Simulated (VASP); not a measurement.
Given:

```yaml
crystal:
  lattice:
    - [1.80394, -3.12451, 0.00000]
    - [1.80394, 3.12451, 0.00000]
    - [0.00000, 0.00000, 5.55626]
  atoms:
    - { symbol: Ho, position: [0.33333, 0.66667, 0.25000] }
    - { symbol: Ho, position: [0.66667, 0.33333, 0.75000] }
```

Computed with PBE GGA, VASP's PBE PAW potentials (set 64) (plane waves; VASP). Numerical set-up: 480 eV cut-off, 12×12×6 Γ-centred mesh, first-order Methfessel-Paxton smearing of 0.10 eV, potentials Ho_3.

The 4f electrons are frozen in the core of the lanthanide potential, so 4f levels and their magnetism are missing.

Each row applies one change to this cell, which was relaxed at other settings and keeps the small stress of the first row; at a fixed cut-off the stress holds a Pulay part, so it need not integrate to ΔE exactly. Stress is in GPa, positive when the cell is compressed.

```csv
change,ΔE (meV/atom),σxx,σyy,σzz,"largest shear component, with its sign (GPa)",largest force (eV/Å)
none,0.0,0.07,0.07,0.24,0.00,0.000
isotropic strain of +0.5 %,0.6,-0.58,-0.58,-0.39,0.00,0.000
uniaxial strain of +1.5 % along x,1.7,-1.22,-0.24,-0.09,0.00,0.019
isotropic strain of -1.5 %,10.0,2.18,2.18,2.34,0.00,0.000
isotropic strain of +1.5 %,7.2,-1.78,-1.78,-1.56,0.00,0.000
uniaxial strain of +0.5 % along y,0.2,-0.04,-0.37,0.12,0.00,0.006
atom 1 (Ho) moved by 0.150 Å along x,8.0,0.00,-0.11,0.51,0.52,0.224
```

Failed runs are left out, and for metals the shear rows, which the mesh's noise covers.

The compound is Ho in the hcp structure.
